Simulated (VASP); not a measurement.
Level of theory: PBE GGA, VASP's PBE PAW potentials (set 64) (plane waves; VASP).

Input for VASP

### KPOINTS
```
Automatic mesh
0
Gamma
8 8 8
0 0 0
```

### POSCAR
```
TmN
1
    2.8500000000     0.0000000000     0.0000000000
    0.0000000000     2.8500000000     0.0000000000
    0.0000000000     0.0000000000     2.8500000000
Tm N
1 1
Direct
  0.0000000000   0.0000000000   0.0000000000
  0.5000000000   0.5000000000   0.5000000000
```

### INCAR
```
! general
SYSTEM  = TmN
PREC    = Accurate
ENCUT   = 520
LREAL   = .FALSE.   ! projection in real space or not
LASPH   = .TRUE.

! electronic loop
EDIFF   = 1E-6
NELM    = 100   ! most electronic steps
ALGO    = Normal   ! blocked Davidson
IMIX    = 1
AMIX    = 0.2
BMIX    = 0.0001
LMAXMIX = 6   ! l cut-off of mixed one-centre charges

! smearing
ISMEAR  = 0
SIGMA   = 0.05

! functional
GGA     = PE   ! PBE

! ions
ISIF    = 2   ! forces and stress, cell fixed

! output
LWAVE   = .FALSE.
LCHARG  = .FALSE.
```

POTCAR, in this order: Tm_3 N (PBE.64 set). Program: vasp_std.

Output

### OSZICAR
```
       N       E                     dE             d eps       ncg     rms          rms(c)
DAV:   1     0.642815972734E+02    0.64282E+02   -0.68070E+03   826   0.129E+03
DAV:   2    -0.962745806199E+01   -0.73909E+02   -0.69724E+02   904   0.320E+02
DAV:   3    -0.164529832342E+02   -0.68255E+01   -0.65115E+01  1233   0.747E+01
DAV:   4    -0.165954440579E+02   -0.14246E+00   -0.14217E+00  1221   0.858E+00
DAV:   5    -0.165957942140E+02   -0.35016E-03   -0.35007E-03  1002   0.386E-01    0.270E+01
DAV:   6    -0.145606939617E+02    0.20351E+01   -0.36344E+00  1131   0.161E+01    0.257E+01
DAV:   7    -0.143558250745E+02    0.20487E+00   -0.71656E-01  1214   0.693E+00    0.225E+01
DAV:   8    -0.143526761898E+02    0.31489E-02   -0.42970E-02  1217   0.206E+00    0.184E+01
DAV:   9    -0.143575374710E+02   -0.48613E-02   -0.22194E-03  1197   0.677E-01    0.147E+01
DAV:  10    -0.143613565599E+02   -0.38191E-02   -0.11841E-03  1174   0.475E-01    0.118E+01
DAV:  11    -0.143642240032E+02   -0.28674E-02   -0.75452E-04  1221   0.369E-01    0.940E+00
DAV:  12    -0.143663068379E+02   -0.20828E-02   -0.44965E-04  1218   0.288E-01    0.750E+00
DAV:  13    -0.143677872120E+02   -0.14804E-02   -0.27380E-04  1227   0.226E-01    0.599E+00
DAV:  14    -0.143688236463E+02   -0.10364E-02   -0.16671E-04  1213   0.178E-01    0.478E+00
DAV:  15    -0.143695411226E+02   -0.71748E-03   -0.10255E-04  1213   0.140E-01    0.381E+00
DAV:  16    -0.143700334090E+02   -0.49229E-03   -0.63112E-05  1186   0.111E-01    0.304E+00
DAV:  17    -0.143703687739E+02   -0.33536E-03   -0.39294E-05  1205   0.879E-02    0.243E+00
DAV:  18    -0.143705958769E+02   -0.22710E-03   -0.24336E-05  1173   0.697E-02    0.194E+00
DAV:  19    -0.143707488914E+02   -0.15301E-03   -0.15367E-05  1178   0.554E-02    0.154E+00
DAV:  20    -0.143708515343E+02   -0.10264E-03   -0.96043E-06  1157   0.440E-02    0.123E+00
DAV:  21    -0.143709201170E+02   -0.68583E-04   -0.61229E-06  1170   0.351E-02    0.982E-01
DAV:  22    -0.143709657736E+02   -0.45657E-04   -0.38321E-06  1106   0.279E-02    0.783E-01
DAV:  23    -0.143709960591E+02   -0.30285E-04   -0.24406E-06  1049   0.223E-02    0.625E-01
DAV:  24    -0.143710160801E+02   -0.20021E-04   -0.15683E-06   951   0.179E-02    0.498E-01
DAV:  25    -0.143710292654E+02   -0.13185E-04   -0.96935E-07   800   0.142E-02    0.397E-01
DAV:  26    -0.143710378968E+02   -0.86315E-05   -0.51848E-07   554   0.115E-02    0.317E-01
DAV:  27    -0.143710435329E+02   -0.56360E-05   -0.70214E-07   628   0.106E-02    0.252E-01
DAV:  28    -0.143710472127E+02   -0.36798E-05   -0.44861E-07   523   0.876E-03    0.202E-01
DAV:  29    -0.143710495841E+02   -0.23714E-05   -0.27265E-07   459   0.800E-03    0.161E-01
DAV:  30    -0.143710511090E+02   -0.15249E-05   -0.24354E-07   460   0.660E-03    0.128E-01
DAV:  31    -0.143710520806E+02   -0.97160E-06   -0.15872E-07   441   0.560E-03
   1 F= -.14371052E+02 E0= -.14370749E+02  d E =-.606673E-03
```

File OUTCAR:
```
------------------------ aborting loop because EDIFF is reached ----------------------------------------
  FORCE on cell =-STRESS in cart. coord.  units (eV):
  Direction    XX          YY          ZZ          XY          YZ          ZX
  --------------------------------------------------------------------------------------
  Total        2.7529231      2.7529231      2.7529231     -0.0000000     -0.0000000     -0.0000000
  in kB      190.5329493    190.5329493    190.5329493     -0.0000000     -0.0000000     -0.0000000
  external PRESSURE =     190.5329493 kB  Pullay stress =       0.0000000 kB
  volume of cell :       23.15
      direct lattice vectors                 reciprocal lattice vectors
     2.850000000  0.000000000  0.000000000     0.350877193  0.000000000  0.000000000
     0.000000000  2.850000000  0.000000000     0.000000000  0.350877193  0.000000000
     0.000000000  0.000000000  2.850000000     0.000000000  0.000000000  0.350877193
 POSITION                                       TOTAL-FORCE (eV/Angst)
 -----------------------------------------------------------------------------------
      0.00000      0.00000      0.00000         0.000000      0.000000      0.000000
      1.42500      1.42500      1.42500         0.000000      0.000000      0.000000
 -----------------------------------------------------------------------------------
    total drift:                                0.000000      0.000000     -0.000000
  FREE ENERGIE OF THE ION-ELECTRON SYSTEM (eV)
  ---------------------------------------------------
  free  energy   TOTEN  =       -14.3710520806 eV

  energy  without entropy=      -14.3704454073  energy(sigma->0) =      -14.37074874
```
(Selected blocks of OUTCAR.)

File OUTCAR:
```
 val. band max:        5.8214334285   @ k =   0.1250   0.0000   0.0000

 cond. band min:       5.9771817719   @ k =   0.5000   0.3750   0.0000


 Fermi energy:         5.9618694070

 k-point     1 :       0.0000    0.0000    0.0000
  band No.  band energies     occupation
      1     -18.0517      2.00000
      2     -18.0517      2.00000
      3     -18.0517      2.00000
      4      -8.7441      2.00000
      5       5.1445      2.00000
      6       5.1445      2.00000
      7       6.0569      0.00718
      8       6.0569      0.00718
      9       6.0569      0.00718
     10      11.4128      0.00000
     11      14.6848      0.00000

 k-point     2 :       0.1250    0.0000    0.0000
  band No.  band energies     occupation
      1     -18.3979      2.00000
      2     -18.0219      2.00000
      3     -18.0219      2.00000
      4      -8.3983      2.00000
      5       4.1717      2.00000
      6       5.3110      2.00000
      7       5.8214      1.99993
      8       5.8214      1.99993
      9       6.9161      0.00000
     10      12.3003      0.00000
     11      14.6553      0.00000

 k-point     3 :       0.2500    0.0000    0.0000
  band No.  band energies     occupation
      1     -19.1480      2.00000
      2     -17.9491      2.00000
      3     -17.9491      2.00000
      4      -7.5700      2.00000
      5       2.3058      2.00000
      6       5.2617      2.00000
      7       5.2617      2.00000
      8       5.7535      2.00000
      9       9.2531      0.00000
     10      13.9862      0.00000
     11      14.7030      0.00000

 k-point     4 :       0.3750    0.0000    0.0000
  band No.  band energies     occupation
      1     -19.8095      2.00000
      2     -17.8749      2.00000
      3     -17.8749      2.00000
      4      -6.6600      2.00000
      5       0.6368      2.00000
      6       4.7183      2.00000
      7       4.7183      2.00000
      8       6.2730      0.00000
      9      12.1441      0.00000
...
```

The 4f electrons are frozen in the core of the lanthanide potential, so 4f levels and their magnetism are missing. The run gives a metal: bands 7 to 9 meet at Γ just above the Fermi energy and are nearly empty there, so the "val. band max" and "cond. band min" lines don't bound a gap.

The structure was generated: TmN was put into the CsCl type (Pm-3m), which need not be its known phase. The cell was not relaxed at this level. The run is one of a series of settings (AMIX = 0.2, BMIX = 0.0001, IMIX = 1 against the base run), some of them coarse on purpose.
